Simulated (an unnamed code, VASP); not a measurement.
# C ((11,0) graphene nanotube bundle) in two plane-wave programs

Wanted: the spread between two codes on one cell, functional and k mesh. The cell is taken from a series of runs on this material, whose earlier steps may have relaxed, scaled, displaced or heated it; both programs get it as it stands.

Method: plane waves, with VASP 6.6.1 beside it; PBEsol, in the unnamed code.

## (1) Starting point

The cell holds 176 atoms: 176 C. Cell: a = 11.913 Å, b = 11.913 Å, c = 17.043 Å, α = 90.0°, β = 90.0°, γ = 120.0°. It derives from C (graphene). As first built, before any earlier steps moved the atoms or strained the cell (in the runner's words): graphene sheet (a = 2.46 A) rolled into an (11,0) tube of diameter 8.61 A, 4 periods, hexagonal bundle with 3.3 A between walls; then minimised and run for 3 ps at 600 K (NVT) with a classical potential, last frame taken. The structure's axis is c.

## (2) VASP: single point, PBEsol

With cell and atoms fixed, the geometry can't cause a difference; cores, projectors, grids and the points listed under the comparison can.

Lines of VASP's logs that name or quote its potential files are left out.

INCAR reads:

```
SYSTEM = C
PREC = Accurate
ENCUT = 600
EDIFF = 1E-06
NELM = 120
ISMEAR = 0
SIGMA = 0.05
LREAL = Auto
ALGO = Normal
GGA = PS
NBANDS = 475
LORBIT = 11
LWAVE = .FALSE.
LCHARG = .FALSE.
ISIF = 2
LASPH = .TRUE.
GGA_COMPAT = .FALSE.
EFERMI = MIDGAP
```

POSCAR reads:

```
C
1.0
   11.9134700000      0.0000000000      0.0000000000
   -5.9567300000     10.3173600000      0.0000000000
    0.0000000000      0.0000000000     17.0433800000
C
176
Direct
    0.2316600000      0.8117200000      0.0834000000
    0.3193000000      0.9258000000      0.0415600000
    0.3807400000      0.0450800000      0.0833500000
    0.4124500000      0.1606000000      0.0416000000
    0.3193500000      0.9258800000      0.2083500000
    0.3808300000      0.0451300000      0.1665500000
    0.4111300000      0.2634000000      0.0833200000
    0.3764900000      0.3449500000      0.0415800000
    0.4126200000      0.1606700000      0.2083000000
    0.4112300000      0.2634400000      0.1665800000
    0.3120200000      0.3995700000      0.0834200000
    0.2213400000      0.4215200000      0.0415900000
    0.3766700000      0.3450200000      0.2083600000
    0.3120800000      0.3995900000      0.1665800000
    0.1120400000      0.4085400000      0.0834000000
    0.9935200000      0.3616700000      0.0417000000
    0.2214000000      0.4215600000      0.2084100000
    0.1120600000      0.4085400000      0.1666100000
    0.8757500000      0.2864500000      0.0834400000
    0.7681200000      0.1878900000      0.0416300000
    0.9936200000      0.3615500000      0.2084000000
    0.8757600000      0.2862800000      0.1667200000
    0.6798800000      0.0739700000      0.0834400000
    0.6181500000      0.9547200000      0.0416000000
    0.7680700000      0.1876200000      0.2084400000
    0.6797700000      0.0738800000      0.1665500000
    0.5868000000      0.8392700000      0.0833600000
    0.5888400000      0.7368900000      0.0416200000
    0.6179900000      0.9546000000      0.2083700000
    0.5867300000      0.8392100000      0.1666100000
[... 140 atom lines left out ...]
    0.0065800000      0.6375900000      0.8333800000
    0.1243500000      0.7127700000      0.7916300000
    0.8882200000      0.5912000000      0.9583900000
    0.0065900000      0.6375000000      0.9166300000
    0.1243900000      0.7126400000      0.9583700000
    0.2317700000      0.8116700000      0.9165800000
```

KPOINTS reads:

```
Automatic mesh
0
Gamma
1 1 1
0 0 0
```

PAW data sets: C (PBE family, release 64).

Run with:

```
$ export OMP_NUM_THREADS=3
$ mpirun -np 1 vasp_gam
```

Numbers of over 12 decimals in the logs are rounded to 6 here.

Log:

```text
[banner, memory and clock lines left out]
running    1 mpi-ranks, on    1 nodes
[...]
Offloading initialized ...    1 GPUs detected
[...]
|                                                                             |
|               ----> ADVICE to this user running VASP <----                  |
|                                                                             |
|     You enforced a specific xc type in the INCAR file but a different       |
|     [... a line on the potential file left out ...]
|     I HOPE YOU KNOW WHAT YOU ARE DOING!                                     |
|                                                                             |

 LDA part: xc-table for (Slater+PW92), standard interpolation
 POSCAR, INCAR and KPOINTS ok, starting setup
[...]
entering main loop
       N       E                     dE             d eps       ncg     rms          rms(c)
DAV:   1     0.650858714909E+04    0.65086E+04   -0.41602E+05   966   0.159E+03
DAV:   2    -0.100168973249E+04   -0.75103E+04   -0.70966E+04  1340   0.356E+02
DAV:   3    -0.176127003783E+04   -0.75958E+03   -0.74820E+03  1124   0.116E+02
DAV:   4    -0.178626598561E+04   -0.24996E+02   -0.24886E+02  1188   0.227E+01
[...]
DAV:  15    -0.167790297874E+04   -0.13654E-03   -0.93450E-05  1036   0.123E-02    0.795E-03
DAV:  16    -0.167790299732E+04   -0.18583E-04   -0.12208E-05  1060   0.462E-03    0.332E-03
DAV:  17    -0.167790299811E+04   -0.79285E-06   -0.53356E-06   836   0.281E-03
   1 F= -.16779030E+04 E0= -.16779030E+04  d E =-.225338E-30
```

OUTCAR, selected parts (step 2):

```text
  FREE ENERGIE OF THE ION-ELECTRON SYSTEM (eV)
  ---------------------------------------------------
  free  energy   TOTEN  =     -1677.9029981135 eV

  energy  without entropy=    -1677.9029981135  energy(sigma->0) =    -1677.90299811
```

The run ends at a pressure of 0.70 GPa, with forces up to 0.043 eV/Å.

## (3) the unnamed code: single point, PBEsol

The unnamed code runs on its default PAW (the set named soft_2) files.

The same cell, functional, mesh and smearing now go to the unnamed code, which takes its cutoff from its data sets.

input.yaml reads:

```yaml
crystal:
  lattice:
    - [11.91347, 0.0, 0.0]
    - [-5.95673, 10.31736, 0.0]
    - [0.0, 0.0, 17.04338]
  atoms:
    - { symbol: C, position: [0.23166, 0.81172, 0.0834] }
    - { symbol: C, position: [0.3193, 0.9258, 0.04156] }
    - { symbol: C, position: [0.38074, 0.04508, 0.08335] }
    - { symbol: C, position: [0.41245, 0.1606, 0.0416] }
    - { symbol: C, position: [0.31935, 0.92588, 0.20835] }
    - { symbol: C, position: [0.38083, 0.04513, 0.16655] }
    - { symbol: C, position: [0.41113, 0.2634, 0.08332] }
    - { symbol: C, position: [0.37649, 0.34495, 0.04158] }
    - { symbol: C, position: [0.41262, 0.16067, 0.2083] }
    - { symbol: C, position: [0.41123, 0.26344, 0.16658] }
    - { symbol: C, position: [0.31202, 0.39957, 0.08342] }
    - { symbol: C, position: [0.22134, 0.42152, 0.04159] }
    - { symbol: C, position: [0.37667, 0.34502, 0.20836] }
    - { symbol: C, position: [0.31208, 0.39959, 0.16658] }
    - { symbol: C, position: [0.11204, 0.40854, 0.0834] }
    - { symbol: C, position: [0.99352, 0.36167, 0.0417] }
    - { symbol: C, position: [0.2214, 0.42156, 0.20841] }
    - { symbol: C, position: [0.11206, 0.40854, 0.16661] }
    - { symbol: C, position: [0.87575, 0.28645, 0.08344] }
    - { symbol: C, position: [0.76812, 0.18789, 0.04163] }
    - { symbol: C, position: [0.99362, 0.36155, 0.2084] }
    - { symbol: C, position: [0.87576, 0.28628, 0.16672] }
    - { symbol: C, position: [0.67988, 0.07397, 0.08344] }
    - { symbol: C, position: [0.61815, 0.95472, 0.0416] }
    - { symbol: C, position: [0.76807, 0.18762, 0.20844] }
    - { symbol: C, position: [0.67977, 0.07388, 0.16655] }
    - { symbol: C, position: [0.5868, 0.83927, 0.08336] }
    - { symbol: C, position: [0.58884, 0.73689, 0.04162] }
    - { symbol: C, position: [0.61799, 0.9546, 0.20837] }
    - { symbol: C, position: [0.58673, 0.83921, 0.16661] }
[... 140 atom lines left out ...]
    - { symbol: C, position: [0.00658, 0.63759, 0.83338] }
    - { symbol: C, position: [0.12435, 0.71277, 0.79163] }
    - { symbol: C, position: [0.88822, 0.5912, 0.95839] }
    - { symbol: C, position: [0.00659, 0.6375, 0.91663] }
    - { symbol: C, position: [0.12439, 0.71264, 0.95837] }
    - { symbol: C, position: [0.23177, 0.81167, 0.91658] }
kpoints:
  mp_grid: { grid: [1, 1, 1] }
hamiltonian:
  xc: pbesol
scf:
  occupations: { method: gaussian, width: 0.05 }
output:
  forces: true
  stress: true
  populations: true
  dos:
    method: { smearing: { sigma: 0.1 } }
    de: 0.1
    projected: { site_lists: { C: [C] } }
  eigenvalues: true
  write_density: true
  write_potential: true
  volumetric_format: npy
```

Run with:

```
$ dft run input.yaml --threads 4 --pin off --max-ram 8192MiB --backend cpu --events-out ev --progress --plain --runs-dir out
```

Log:

```text
Engine: dft, aarch64-unknown-linux-gnu
Pseudopotentials: kind: paw
Pseudopotential: C, paw, valence charge 4, recommended cutoff 420 eV (normal), C.paw
Functional definition: PBEsol
  exchange = pbesol_x
  correlation = pbesol_c
Crystal: 176 atoms, lattice volume = 2094.897 Å³
Basis set: ecut = 420 eV, 41001 PW (Γ), exchange–correlation on 160×160×240 points (8 copies of the dense FFT grid, shifted against one another)
Bands: 528, of which v1, the nominal top of the filled ones, is band 352 counted from 1 (351 counted from 0)
Symmetry: 1 space group operations
Space group: P1 (ITA 1), of the structure as read, at distance tolerance 1.3e-4 Å
k-points: 1
Non-local potential: C, projectors of the file, l = 0: 2, l = 1: 2, l = 2: 1
PAW form: soft (Blöchl's): semilocal exchange-correlation on the pseudo side does not see the compensation charge
PAW frozen core: C, regenerated for the run's functional, and the local potential with it (the file was generated under x = pbe(κ = 0.804, μ = 0.219515), c = pbe(β = 0.066725))
PAW one-centre angular grid: C, 110 points (default); XC on 64 Gauss nodes
Initial density: superposition of atomic densities (neutral atoms: chi_scale 0, normalization atom), corrected by the library's trained network
Initial wavefunctions: pseudopotential atomic-orbital guess
Functional: x = pbesol(κ = 0.804, μ = 0.123457), c = pbesol(β = 0.046)
SCF iter   1: F=—  HF=-43397.411256 eV  |F-HF|=—  |Δ(HF+E_count)|=         —  Δρ=4.14e-3  dr2=4.41e-1  ethr=1.77e-3  ⟨swp⟩=7.0  Hψ=2377  notcnv=0  defer=122
preconditioner: auto → Resta (q_TF=auto, 2.275 Å⁻¹)  ε∞=3.0  [insulator: Δε(μ)=0.822 eV  Ē_g=15.069 eV  σ=0.050 eV  W_gap=1.00  n_scr=426 (ndim 8)  ℏωp=21.5 eV  f_vac=0.267  D(μ)=0.00/eV (n_scr^D=0)  ε∞_Penn≈3.0  vacuum switching on, ρ_ref=1.6e-2 e/Å³]
SCF iter   2: F=—  HF=-43397.470772 eV  |F-HF|=—  |Δ(HF+E_count)|=   5.95e-2  Δρ=1.86e-3  dr2=5.97e-2  ethr=6.27e-5  ⟨swp⟩=2.0  Hψ=885  notcnv=0  defer=163
SCF iter   3: F=—  HF=-43397.526009 eV  |F-HF|=—  |Δ(HF+E_count)|=   5.52e-2  Δρ=5.53e-4  dr2=8.98e-3  ethr=8.48e-6  ⟨swp⟩=2.0  Hψ=631  notcnv=0  defer=163
SCF iter   4: F=—  HF=-43397.535757 eV  |F-HF|=—  |Δ(HF+E_count)|=   9.75e-3  Δρ=2.28e-4  dr2=3.87e-3  ethr=1.28e-6  ⟨swp⟩=2.0  Hψ=578  notcnv=0  defer=163
SCF iter   5: F=—  HF=-43397.536745 eV  |F-HF|=—  |Δ(HF+E_count)|=   9.88e-4  Δρ=8.60e-5  dr2=4.79e-4  ethr=5.50e-7  ⟨swp⟩=2.0  Hψ=555  notcnv=0  defer=163
SCF iter   6: F=—  HF=-43397.536963 eV  |F-HF|=—  |Δ(HF+E_count)|=   2.18e-4  Δρ=4.29e-5  dr2=1.04e-4  ethr=6.81e-8  ⟨swp⟩=2.0  Hψ=687  notcnv=0  defer=163
SCF iter   7: F=—  HF=-43397.536995 eV  |F-HF|=—  |Δ(HF+E_count)|=   3.27e-5  Δρ=2.53e-5  dr2=9.05e-5  ethr=1.47e-8  ⟨swp⟩=2.0  Hψ=690  notcnv=0  defer=163
SCF iter   8: F=—  HF=-43397.538847 eV  |F-HF|=—  |Δ(HF+E_count)|=   1.85e-3  Δρ=1.17e-5  dr2=1.69e-5  ethr=1.29e-8  ⟨swp⟩=2.0  Hψ=386  notcnv=0  defer=163
SCF iter   9: F=—  HF=-43397.538848 eV  |F-HF|=—  |Δ(HF+E_count)|=   9.67e-7  Δρ=3.79e-6  dr2=1.28e-6  ethr=2.41e-9  ⟨swp⟩=2.0  Hψ=430  notcnv=0  defer=163
SCF iter  10: F=-43397.538848 eV  HF=-43397.538848 eV  |F-HF|=2.63e-8  |Δ(HF+E_count)|=   4.75e-8  Δρ=1.47e-6  dr2=6.99e-8  ethr=1.42e-11  ⟨swp⟩=28.0  Hψ=6404  notcnv=0
SCF 1 converged in 10 iterations: F = -43397.538848 eV  dr2 = 6.99e-8
  greatest PAW one-centre occupation: 0.672 electrons in one spin orbital (limit 2), on the C atom at site 82 (counted from 0), in its partial waves of l = 0
[...]
--- Löwdin populations: 176 sites ---
  site symbol       q [e]
     0      C      3.9586
     1      C      3.9653
     2      C      3.9650
     3      C      3.9586
     4      C      3.9654
     5      C      3.9649
     6      C      3.9591
     7      C      3.9643
     8      C      3.9586
     9      C      3.9591
    10      C      3.9648
    11      C      3.9587
    12      C      3.9644
    13      C      3.9649
    14      C      3.9630
    15      C      3.9640
    16      C      3.9586
    17      C      3.9630
    18      C      3.9613
    19      C      3.9587
    20      C      3.9640
    21      C      3.9614
    22      C      3.9653
    23      C      3.9650
[...]
168      C      3.9648
   169      C      3.9587
   170      C      3.9638
   171      C      3.9614
   172      C      3.9629
   173      C      3.9639
   174      C      3.9614
   175      C      3.9586
  spilling = 0.009484 (of n_electrons = 704.000000)
```

Wall time 65 s (4 threads of Arm Neoverse V2, shared host); peak memory 3 GiB.

Reading the cycles: dr2 is the Hartree energy of the density residual (eV), the measure of convergence; HF is the Harris–Foulkes estimate of the energy, which meets the free energy F at convergence.

## (4) Comparison

Known differences besides the potentials themselves: the cutoff is 420 eV in the unnamed code and 600 eV in VASP (PREC = Accurate, projectors in real space); the unnamed code makes its cores anew for this functional, VASP keeps those of its PBE data sets. Total energies have different zeros and are not compared.

Compared:

```csv
quantity,unnamed code,VASP,difference
pressure (GPa),0.51,0.70,-0.20
gap on the k mesh (eV),0.823,0.823,0.000
```

The largest component of a force difference here is 15 meV/Å. A gap on the mesh is an upper bound, since the band edges may lie between its points. Where the cell holds vacuum, a pressure given here is an average over it and none of the material.

## (5) Summary of results

```
difference in gap on the k mesh (single point, PBEsol) : 1.3e-4 eV
r.m.s. force difference (single point, PBEsol)         : 8.2 meV/Å
```

**Reading.** The r.m.s. force difference is 8.2 meV/Å (single point, PBEsol), within the 12 meV/Å picked in this series as the mark of a large difference. How closely two codes agree says nothing of how well the functional describes the real material.

[Lines on the potential files, build, host, timing and source positions are cut from VASP's logs without a mark.]

[Logs are printed without paths, hosts, clocks, repeated set-up lines and the standing remarks that a program may print on its own settings, such as how far it seeks lower states.]

[Hosts, paths, dates, database ids (printed as entryN), source tags and the programs' standing remarks are cut or masked in the printed files.]

[VASP runs that did not converge can be left out without a line of their own.]
